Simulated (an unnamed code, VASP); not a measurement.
# Cross-check of Y2SiH2CSe2O2 (1T-SiSe2 under Y2C(OH)2 MXene, AA) between VASP and the unnamed code, part 2 of 2

Aim: how closely do two programs agree when they are given the same cell, functional and k mesh? The structure shown is the end of the unnamed-code relaxation below.

VASP 6.6.1 and the unnamed code.

So far: The starting structure; the unnamed code: relaxation, PBE with D3(BJ).

### Step 3. VASP: single point, PBE with D3(BJ)

Level of this step: PBE with D3(BJ); plane waves and PAW (Se, Si, H, O, Y_sv, C) (VASP).

The same cell, functional, mesh and smearing now go to VASP, with its own data sets.

Lines of VASP's logs that name or quote its potential files are left out.

Input file INCAR:

```
SYSTEM = Y2SiH2CSe2O2
PREC = Accurate
ENCUT = 520
EDIFF = 1E-06
NELM = 120
ISMEAR = -1
SIGMA = 0.05
LREAL = .FALSE.
ALGO = Normal
GGA = PE
IVDW = 12
NBANDS = 38
LASPH = .TRUE.
LORBIT = 11
LWAVE = .FALSE.
LCHARG = .FALSE.
ISIF = 2
LDIPOL = .TRUE.
IDIPOL = 3
DIPOL = 0.5 0.5 0.502
LVHAR = .TRUE.
GGA_COMPAT = .FALSE.
NELMDL = -8
KPAR = 2
```

Input file POSCAR:

```
Y2SiH2CSe2O2
1.0
    3.5375196445      0.0000000000      0.0000000000
   -1.7687598223      3.0635818786      0.0000000000
    0.0000000000      0.0000000000     54.4306827292
Se Si H O Y C
2 1 2 2 2 1
Direct
    0.6666666667      0.3333333333      0.3808519467
    0.3333333333      0.6666666667      0.4329162538
    0.0000000000      0.0000000000      0.4066173761
    0.3333333333      0.6666666667      0.4758839313
    0.6666666667      0.3333333333      0.6092612138
    0.3333333333      0.6666666667      0.4939615210
    0.6666666667      0.3333333333      0.5914734303
    0.6666666667      0.3333333333      0.5157487510
    0.3333333333      0.6666666667      0.5674156274
    0.0000000000      0.0000000000      0.5422986382
```

Input file KPOINTS:

```
Automatic mesh
0
Gamma
12 12 1
0 0 0
```

Potentials, in the order of the species: Se, Si, H, O, Y_sv and C (PBE family, release 64).

Started as:

```bash
$ mpirun -np 2 vasp_std
```

Numbers of over 12 decimals in the logs are rounded to 6 here.

Output:

```text
[banner, memory and clock lines left out]
running    2 mpi-ranks, on    1 nodes
 distrk:  each k-point on    1 cores,    2 groups
 distr:  one band on    1 cores,    1 groups

 POSCAR found type information on POSCAR SeSiH O Y C
 POSCAR found :  6 types and      10 ions
 LDA part: xc-table for (Slater+PW92), standard interpolation
|                                                                             |
|           W    W    AA    RRRRR   N    N  II  N    N   GGGG   !!!           |
|           W    W   A  A   R    R  NN   N  II  NN   N  G    G  !!!           |
|           W    W  A    A  R    R  N N  N  II  N N  N  G       !!!           |
|           W WW W  AAAAAA  RRRRR   N  N N  II  N  N N  G  GGG   !            |
|           WW  WW  A    A  R   R   N   NN  II  N   NN  G    G                |
|           W    W  A    A  R    R  N    N  II  N    N   GGGG   !!!           |
|                                                                             |
|     One of the lattice vectors is very long (>50 A), but AMIN is rather     |
|     large. This can spoil convergence since charge sloshing might occur     |
|     along the long lattice vector. If problems with convergence are         |
|     observed, try to decrease AMIN to a smaller value (e.g. 0.01).          |
|     Note: This warning only applies if the self-consistency cycle is        |
|     used.                                                                   |
|                                                                             |

 POSCAR, INCAR and KPOINTS ok, starting setup
 FFT: planning ... GRIDC
 FFT: planning ... GRID_SOFT
 FFT: planning ... GRID
 WAVECAR not read
 entering main loop
       N       E                     dE             d eps       ncg     rms          rms(c)
DAV:   1     0.440450069120E+03    0.44045E+03   -0.23034E+04  1740   0.113E+03
DAV:   2     0.899934089573E+00   -0.43955E+03   -0.42811E+03  1962   0.269E+02
DAV:   3    -0.695854863317E+02   -0.70485E+02   -0.69817E+02  2012   0.985E+01
DAV:   4    -0.735097303072E+02   -0.39242E+01   -0.39116E+01  2320   0.243E+01
DAV:   5    -0.736442138865E+02   -0.13448E+00   -0.13443E+00  2248   0.382E+00
DAV:   6    -0.736486269003E+02   -0.44130E-02   -0.44127E-02  2216   0.676E-01
DAV:   7    -0.736487908415E+02   -0.16394E-03   -0.16394E-03  2208   0.115E-01
DAV:   8    -0.736487938250E+02   -0.29834E-05   -0.29833E-05  2128   0.182E-02    0.472E+01
DAV:   9    -0.646665362098E+02    0.89823E+01   -0.58644E+01  1938   0.288E+01    0.351E+01
DAV:  10    -0.222224965315E+03   -0.15756E+03   -0.14297E+03  2498   0.505E+01    0.622E+01
DAV:  11    -0.139135409205E+03    0.83090E+02   -0.17852E+02  1730   0.318E+01    0.474E+01
DAV:  12    -0.515920773687E+02    0.87543E+02   -0.57694E+02  2312   0.343E+01    0.268E+01
DAV:  13    -0.855207182915E+02   -0.33929E+02   -0.45566E+02  2008   0.363E+01    0.313E+01
DAV:  14    -0.647858662514E+02    0.20735E+02   -0.19452E+02  1952   0.298E+01    0.163E+01
[...]
DAV:  49    -0.626487373701E+02   -0.11320E-04   -0.49321E-06  1554   0.104E-02    0.133E-02
DAV:  50    -0.626487422786E+02   -0.49085E-05   -0.15663E-06  1168   0.690E-03    0.906E-03
DAV:  51    -0.626487481522E+02   -0.58736E-05   -0.26451E-06  1206   0.988E-03    0.553E-03
DAV:  52    -0.626487526671E+02   -0.45149E-05   -0.18306E-06  1180   0.713E-03    0.548E-03
DAV:  53    -0.626487548042E+02   -0.21370E-05   -0.98910E-07  1192   0.499E-03    0.489E-03
DAV:  54    -0.626487564173E+02   -0.16132E-05   -0.13921E-06  1158   0.627E-03    0.493E-03
DAV:  55    -0.626487574789E+02   -0.10615E-05   -0.81355E-07  1222   0.474E-03    0.401E-03
DAV:  56    -0.626487579616E+02   -0.48272E-06   -0.23908E-07  1196   0.232E-03
   1 F= -.64593672E+02 E0= -.64584493E+02  d E =-.183565E-01
```

Hardware: 2 MPI ranks of Intel Xeon Platinum 8259CL at 2.50GHz (Skylake/Cascade Lake), shared host.

From OUTCAR (step 3):

```text
ion  position               nearest neighbor table
   1  0.667  0.333  0.381-   3 2.48   3 2.48   3 2.48
   2  0.333  0.667  0.433-   3 2.49   3 2.49   3 2.49
   3  0.000  0.000  0.407-   1 2.48   1 2.48   1 2.48   2 2.49   2 2.49   2 2.49
   4  0.333  0.667  0.476-   6 0.98
   5  0.667  0.333  0.609-   7 0.97
   6  0.333  0.667  0.494-   4 0.98   8 2.36   8 2.36   8 2.36
   7  0.667  0.333  0.591-   5 0.97   9 2.43   9 2.43   9 2.43
   8  0.667  0.333  0.516-   6 2.36   6 2.36   6 2.36  10 2.50  10 2.50  10 2.50   9 3.48   9 3.48
                             9 3.48
   9  0.333  0.667  0.567-   7 2.43   7 2.43   7 2.43  10 2.46  10 2.46  10 2.46   8 3.48   8 3.48
                             8 3.48
  10  0.000  0.000  0.542-   9 2.46   9 2.46   9 2.46   8 2.50   8 2.50   8 2.50

  LATTYP: Found a hexagonal cell.
 ALAT       =     3.5375196445
 C/A-ratio  =    15.3866799903

 Subroutine GETGRP returns: Found  6 space group operations
 (whereof  6 operations were pure point group operations)

The static configuration has the point symmetry C_3v.

 Found     19 irreducible k-points:

   k-points           NKPTS =     19   k-points in BZ     NKDIM =     19   number of bands    NBANDS=     38

   dimension x,y,z NGX =    28 NGY =   28 NGZ =  420
   dimension x,y,z NGXF=    56 NGYF=   56 NGZF=  840

   ENCUT  =  520.0 eV  38.22 Ry    6.18 a.u.   6.58  6.58101.20*2*pi/ulx,y,z

   NELECT =      56.0000    total number of electrons

 k-points in reciprocal lattice and weights: Automatic mesh
   0.00000000  0.00000000  0.00000000       0.007
   0.08333333 -0.00000000  0.00000000       0.042
   0.16666667  0.00000000  0.00000000       0.042
   0.25000000 -0.00000000  0.00000000       0.042
   0.33333333 -0.00000000  0.00000000       0.042
   0.41666667  0.00000000  0.00000000       0.042
   0.50000000 -0.00000000  0.00000000       0.021
   0.08333333  0.08333333  0.00000000       0.042
   0.16666667  0.08333333  0.00000000       0.083
[...]
0.33333333  0.25000000  0.00000000       0.083
   0.33333333  0.33333333  0.00000000       0.014

 dipolmoment           0.000000      0.000000     -0.192962 electrons x Angstroem

 average (electrostatic) potential at core
       1 -59.9350       2 -60.0088       3 -92.1513       4 -41.6148       5 -42.6496
       6 -77.5408       7 -77.9175       8 -40.6778       9 -40.6579      10 -53.7608

 E-fermi :  -1.3248

 k-point     1 :       0.0000    0.0000    0.0000
  band No.  band energies     occupation
    ...
     22      -2.9029      2.00000
     23      -2.8260      2.00000
     24      -2.8260      2.00000
     25      -2.6386      2.00000
     26      -2.6386      2.00000
     27      -1.2217      0.22589
     28      -1.2217      0.22589
     29      -0.8006      0.00006
     30      -0.2169      0.00000
     31       0.3228      0.00000
    ...

 k-point     2 :       0.0833   -0.0000    0.0000
  band No.  band energies     occupation
    ...
     23      -3.2991      2.00000
     24      -2.9615      2.00000
     25      -2.7924      2.00000
     26      -2.3642      2.00000
     27      -1.4984      1.93980
     28      -1.2640      0.45723
     29      -0.6728      0.00000
     30       0.3290      0.00000
     31       0.4344      0.00000
     32       0.6571      0.00000
    ...

 k-point     3 :       0.1667    0.0000    0.0000
  band No.  band energies     occupation
    ...
     24      -3.5353      2.00000
     25      -2.5545      2.00000
     26      -2.3000      2.00000
     27      -2.0143      2.00000
     28      -1.3527      1.27221
     29      -0.3829      0.00000
     30       0.3949      0.00000
     31       0.7665      0.00000
     32       0.9840      0.00000
     33       1.0433      0.00000
    ...

 Edisp (eV)   -1.94491

  Total      -0.07841    -0.07841     0.18414     0.00000     0.00000     0.00000
  in kB      -0.21297    -0.21297     0.50015     0.00000     0.00000     0.00000
  external pressure =        0.02 kB  Pullay stress =        0.00 kB

  energy-cutoff  :      520.00
  volume of cell :      589.89
      direct lattice vectors                 reciprocal lattice vectors
     3.537519645  0.000000000  0.000000000     0.282683943  0.163207650  0.000000000
    -1.768759822  3.063581879  0.000000000     0.000000000  0.326415301  0.000000000
     0.000000000  0.000000000 54.430682729     0.000000000  0.000000000  0.018371991

 POSITION                                       TOTAL-FORCE (eV/Angst)
 -----------------------------------------------------------------------------------
      1.76876      1.02119     20.73003        -0.000000     -0.000000     -0.015303
     -0.00000      2.04239     23.56393        -0.000000      0.000000      0.017802
      0.00000      0.00000     22.13246         0.000000     -0.000000     -0.000149
     -0.00000      2.04239     25.90269         0.000000     -0.000000     -0.100679
      1.76876      1.02119     33.16250        -0.000000      0.000000      0.125026
     -0.00000      2.04239     26.88666         0.000000     -0.000000      0.095096
      1.76876      1.02119     32.19430        -0.000000     -0.000000     -0.117112
      1.76876      1.02119     28.07256         0.000000     -0.000000      0.001978
     -0.00000      2.04239     30.88482        -0.000000      0.000000     -0.012599
      0.00000      0.00000     29.51769         0.000000     -0.000000      0.005941
 -----------------------------------------------------------------------------------
    total drift:                                0.000000      0.000000      0.000779

  FREE ENERGIE OF THE ION-ELECTRON SYSTEM (eV)
  ---------------------------------------------------
  free  energy   TOTEN  =       -64.5936715767 eV

  energy  without entropy=      -64.5753151141  energy(sigma->0) =      -64.58449335

 vacuum level on the upper side and lower side of the slab         0.323         3.544

 total charge
# of ion       s       p       d       f       tot
--------------------------------------------------
    1        1.478   2.333   0.044   0.000   3.854
    2        1.469   2.362   0.043   0.000   3.873
    3        0.721   0.734   0.000   0.000   1.455
    4        0.596   0.124   0.000   0.000   0.720
    5        0.630   0.125   0.000   0.000   0.755
    6        1.554   3.583   0.000   0.000   5.137
    7        1.556   3.562   0.000   0.000   5.118
    8        2.192   6.497   1.011   0.088   9.788
    9        2.197   6.475   1.035   0.081   9.787
   10        0.875   1.447   0.000   0.000   2.322
--------------------------------------------------
tot         13.269  27.241   2.133   0.169  42.812

[... 3 further parts left out ...]
```

### Step 4. Differences

Known differences besides the potentials themselves: the unnamed code cuts the interaction across the vacuum, VASP repeats the sheet with a dipole correction (LDIPOL); the data sets hold 76 valence electrons in the unnamed code (on its default PAW (the set named soft_2) files) and 56 in VASP; the cutoff is 420 eV in the unnamed code and 520 eV in VASP. Total energies have different zeros and are not compared.

Forces (eV/Å; atoms numbered as in POSCAR):

| atom | unnamed code x, y, z | VASP x, y, z |
| --- | --- | --- |
| Se1 | 0.000, 0.000, 0.002 | 0.000, 0.000, -0.015 |
| Se2 | 0.000, 0.000, -0.001 | 0.000, 0.000, 0.018 |
| Si3 | 0.000, 0.000, 0.000 | 0.000, 0.000, 0.000 |
| H4 | 0.000, 0.000, -0.001 | 0.000, 0.000, -0.101 |
| H5 | 0.000, 0.000, 0.001 | 0.000, 0.000, 0.125 |
| O6 | 0.000, 0.000, 0.001 | 0.000, 0.000, 0.095 |
| O7 | 0.000, 0.000, 0.001 | 0.000, 0.000, -0.117 |
| Y8 | 0.000, 0.000, -0.003 | 0.000, 0.000, 0.002 |
| Y9 | 0.000, 0.000, -0.004 | 0.000, 0.000, -0.013 |
| C10 | 0.000, 0.000, 0.004 | 0.000, 0.000, 0.006 |

The forces differ by 40 meV/Å r.m.s., where the r.m.s. force is 0.001 eV/Å in the unnamed code and 0.041 eV/Å in VASP: the atoms lie near their places of rest in the unnamed code, so a percentage would say little (all taken over all components). Where the cell holds vacuum, a pressure given here is an average over it and none of the material.

### Step 5. What came out

```yaml
r_m_s_force_difference_single_point_pbe_with_d3_bj: 40 meV/Å
```

In words: The r.m.s. force difference is 40 meV/Å (single point, PBE with D3(BJ)), beyond the 12 meV/Å picked in this series as the mark of a large difference. The data sets hold unlike numbers of valence electrons (76 in the unnamed code and 56 in VASP), so part of the differences may come from the potentials. What causes the difference of the single point, PBE with D3(BJ) pair stays open here. How closely two codes agree says nothing of how well the functional describes the real material.

[Lines on the potential files, build, host, timing and source positions are cut from VASP's logs without a mark.]

[Logs are printed without paths, hosts, clocks, repeated set-up lines and the standing remarks that a program may print on its own settings, such as how far it seeks lower states.]

[Hosts, paths, dates, database ids (printed as entryN), source tags and the programs' standing remarks are cut or masked in the printed files.]

[VASP runs that did not converge can be left out without a line of their own.]
